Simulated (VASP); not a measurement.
These are PBE GGA, VASP's PBE PAW potentials (set 64) (plane waves; VASP) values and carry that method's errors.

The input files of a VASP run:

KPOINTS:
```
Automatic mesh
0
Gamma
1 1 1
0 0 0
```

INCAR:
```
! general
SYSTEM  = Sn32S64
PREC    = Normal
ENCUT   = 400   ! plane-wave cut-off (eV)
LREAL   = Auto   ! projection in real space or not
LASPH   = .TRUE.   ! aspherical one-centre terms
SYMPREC = 1E-4

! electronic loop
EDIFF   = 1E-5
NELM    = 100
NELMIN  = 4
ALGO    = Fast   ! Davidson, then RMM-DIIS
LMAXMIX = 4   ! l cut-off of mixed one-centre charges

! smearing
ISMEAR  = 0
SIGMA   = 0.05

! functional
GGA     = PE   ! PBE

! ions
IBRION  = 2   ! conjugate gradients
NSW     = 20   ! most ionic steps
ISIF    = 2   ! forces and stress, cell fixed
EDIFFG  = -0.03   ! ionic stop

! output
LWAVE   = .TRUE.
LCHARG  = .FALSE.
```

File POSCAR:
```
Sn32S64
1
   14.7908999656     0.0000000000     0.0000000000
   -7.3954499828    12.8092931592     0.0000000000
    0.0000000000     0.0000000000    13.5788877447
Sn S
32 64
Direct
  0.0833330000   0.1666670000   0.6250100000
  0.1666670000   0.0833330000   0.1250100000
  0.0833330000   0.4166670000   0.6250100000
  0.1666670000   0.3333330000   0.1250100000
  0.0833330000   0.6666670000   0.6250100000
  0.1666670000   0.5833330000   0.1250100000
  0.0833330000   0.9166670000   0.6250100000
  0.1666670000   0.8333330000   0.1250100000
  0.3333330000   0.1666670000   0.6250100000
  0.4166670000   0.0833330000   0.1250100000
  0.3333330000   0.4166670000   0.6250100000
  0.4166670000   0.3333330000   0.1250100000
  0.3333330000   0.6666670000   0.6250100000
  0.4166670000   0.5833330000   0.1250100000
  0.3333330000   0.9166670000   0.6250100000
  0.4166670000   0.8333330000   0.1250100000
  0.5833330000   0.1666670000   0.6250100000
  0.6666670000   0.0833330000   0.1250100000
  0.5833330000   0.4166670000   0.6250100000
  0.6666670000   0.3333330000   0.1250100000
  0.5833330000   0.6666670000   0.6250100000
  0.6666670000   0.5833330000   0.1250100000
  0.5833330000   0.9166670000   0.6250100000
  0.6666670000   0.8333330000   0.1250100000
  0.8333330000   0.1666670000   0.6250100000
  0.9166670000   0.0833330000   0.1250100000
  0.8333330000   0.4166670000   0.6250100000
  0.9166670000   0.3333330000   0.1250100000
  0.8333330000   0.6666670000   0.6250100000
  0.9166670000   0.5833330000   0.1250100000
  0.8333330000   0.9166670000   0.6250100000
  0.9166670000   0.8333330000   0.1250100000
  0.1666670000   0.0833330000   0.7434000000
  0.0833330000   0.1666670000   0.2434000000
  0.0000000000   0.0000000000   0.0065900000
  0.0000000000   0.0000000000   0.5065900000
  0.1666670000   0.3333330000   0.7434000000
  0.0833330000   0.4166670000   0.2434000000
  0.0000000000   0.2500000000   0.0065900000
  0.0000000000   0.2500000000   0.5065900000
  0.1666670000   0.5833330000   0.7434000000
  0.0833330000   0.6666670000   0.2434000000
  0.0000000000   0.5000000000   0.0065900000
  0.0000000000   0.5000000000   0.5065900000
  0.1666670000   0.8333330000   0.7434000000
  0.0833330000   0.9166670000   0.2434000000
  0.0000000000   0.7500000000   0.0065900000
  0.0000000000   0.7500000000   0.5065900000
  0.4166670000   0.0833330000   0.7434000000
  0.3333330000   0.1666670000   0.2434000000
  0.2500000000   0.0000000000   0.0065900000
  0.2500000000   0.0000000000   0.5065900000
  0.4166670000   0.3333330000   0.7434000000
  0.3333330000   0.4166670000   0.2434000000
  0.2500000000   0.2500000000   0.0065900000
  0.2500000000   0.2500000000   0.5065900000
  0.4166670000   0.5833330000   0.7434000000
  0.3333330000   0.6666670000   0.2434000000
  0.2500000000   0.5000000000   0.0065900000
  0.2500000000   0.5000000000   0.5065900000
  0.4166670000   0.8333330000   0.7434000000
  0.3333330000   0.9166670000   0.2434000000
  0.2500000000   0.7500000000   0.0065900000
  0.2500000000   0.7500000000   0.5065900000
  0.6666670000   0.0833330000   0.7434000000
  0.5833330000   0.1666670000   0.2434000000
  0.5000000000   0.0000000000   0.0065900000
  0.5000000000   0.0000000000   0.5065900000
  0.6666670000   0.3333330000   0.7434000000
  0.5833330000   0.4166670000   0.2434000000
  0.5000000000   0.2500000000   0.0065900000
  0.5000000000   0.2500000000   0.5065900000
  0.6666670000   0.5833330000   0.7434000000
  0.5833330000   0.6666670000   0.2434000000
  0.5000000000   0.5000000000   0.0065900000
  0.5000000000   0.5000000000   0.5065900000
  0.6666670000   0.8333330000   0.7434000000
  0.5833330000   0.9166670000   0.2434000000
  0.5000000000   0.7500000000   0.0065900000
  0.5000000000   0.7500000000   0.5065900000
  0.9166670000   0.0833330000   0.7434000000
  0.8333330000   0.1666670000   0.2434000000
  0.7500000000   0.0000000000   0.0065900000
  0.7500000000   0.0000000000   0.5065900000
  0.9166670000   0.3333330000   0.7434000000
  0.8333330000   0.4166670000   0.2434000000
  0.7500000000   0.2500000000   0.0065900000
  0.7500000000   0.2500000000   0.5065900000
  0.9166670000   0.5833330000   0.7434000000
  0.8333330000   0.6666670000   0.2434000000
  0.7500000000   0.5000000000   0.0065900000
  0.7500000000   0.5000000000   0.5065900000
  0.9166670000   0.8333330000   0.7434000000
  0.8333330000   0.9166670000   0.2434000000
  0.7500000000   0.7500000000   0.0065900000
  0.7500000000   0.7500000000   0.5065900000
```

POTCAR, in this order: Sn S (PBE.64 set). Program: vasp_gam.

The supercell is sampled at Γ alone, which is coarse: total energies, pressure and levels can be off, energies of defects by several tenths of an eV.

Predict the energy per atom (σ→0).

| Property | Value |
|---|---|
| energy per atom (σ→0) | -4.394 eV/atom |

File OSZICAR:
```
...
RMM:   2    -0.421815194198E+03   -0.71454E-02   -0.87693E-02   616   0.474E-01    0.126E-01
RMM:   3    -0.421817229592E+03   -0.20354E-02   -0.19976E-02   668   0.226E-01    0.202E-01
RMM:   4    -0.421817350828E+03   -0.12124E-03   -0.27289E-03   693   0.905E-02    0.193E-01
RMM:   5    -0.421817445737E+03   -0.94909E-04   -0.58924E-04   711   0.339E-02    0.213E-01
RMM:   6    -0.421817071129E+03    0.37461E-03   -0.30765E-03   756   0.509E-02    0.726E-02
RMM:   7    -0.421817115924E+03   -0.44795E-04   -0.18918E-04   663   0.208E-02    0.632E-02
RMM:   8    -0.421817106035E+03    0.98890E-05   -0.29033E-05   396   0.894E-03
   4 F= -.42181711E+03 E0= -.42181711E+03  d E =-.568692E+01
```

The cell is a supercell, built from a database entry that may be metastable or hypothetical.
